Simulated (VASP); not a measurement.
A convergence study with VASP on CuZn (CsCl type): one setting is varied, all else stays as given below, so the limit is that of these other settings. The cell's lengths are 1 % over those of the tabulated start and one atom is moved, so it is off equilibrium.

```yaml
crystal:
  lattice:
    - [2.97950, 0.00000, 0.00000]
    - [0.00000, 2.97950, 0.00000]
    - [0.00000, 0.00000, 2.97950]
  atoms:
    - { symbol: Zn, position: [0.50000, 0.50000, 0.50000] }
    - { symbol: Cu, position: [0.02034, 0.00000, 0.00000] }
```

Level of theory: PBE GGA, VASP's PBE PAW potentials (set 64) (plane waves; VASP). The tightest run used: 1000 eV cut-off, 14×14×14 Γ-centred mesh, first-order Methfessel-Paxton smearing of 0.10 eV, potentials Zn Cu.

The settings run are ENCUT = 150; ENCUT = 200; ENCUT = 250; ENCUT = 300; ENCUT = 350; ENCUT = 400; ENCUT = 450; ENCUT = 500; ENCUT = 550; ENCUT = 600; ENCUT = 650; ENCUT = 700; ENCUT = 750; ENCUT = 800; ENCUT = 850; ENCUT = 1000. From which on does the stress (every component) stay within 0.1 GPa of the tightest run?

From ENCUT = 500 on: it is off by 0.09 there and by no more than 0.1 in any finer run, while ENCUT = 450 is off by 0.43.
```
setting       E (eV/atom)  pressure (GPa)  largest force (eV/Å)  plane waves  difference judged (GPa)
------------  -----------  --------------  --------------------  -----------  -----------------------
ENCUT = 150       14.3298        -1327.01                 0.307          136                  1325.99
ENCUT = 200       -1.3012         -191.00                 0.147          178                   189.94
ENCUT = 250       -2.4358          -25.00                 0.256          280                    23.91
ENCUT = 300       -2.5040           -2.54                 0.252          322                     1.45
ENCUT = 350       -2.5070           -1.40                 0.253          407                     0.32
ENCUT = 400       -2.5040           -1.81                 0.255          500                     0.72
ENCUT = 450       -2.5034           -1.52                 0.255          588                     0.43
ENCUT = 500       -2.5038           -1.19                 0.255          691                     0.09
ENCUT = 550       -2.5040           -1.09                 0.255          804                     0.00
ENCUT = 600       -2.5038           -1.13                 0.255          912                     0.04
ENCUT = 650       -2.5036           -1.16                 0.254         1021                     0.07
ENCUT = 700       -2.5036           -1.14                 0.254         1141                     0.05
ENCUT = 750       -2.5037           -1.11                 0.254         1253                     0.02
ENCUT = 800       -2.5037           -1.09                 0.254         1376                     0.00
ENCUT = 850       -2.5037           -1.09                 0.254         1503                     0.00
ENCUT = 1000      -2.5036           -1.09                 0.255         1935                     0.00
```

Left out are rungs that failed or repeat a setting and relaxations that didn't move; long series are thinned to 24 rows.

The compound is CuZn in the CsCl type structure. The cell was not relaxed at this level, it is distorted from the ideal structure. The electron count is odd and the run is not spin-polarised, which forces a metal.
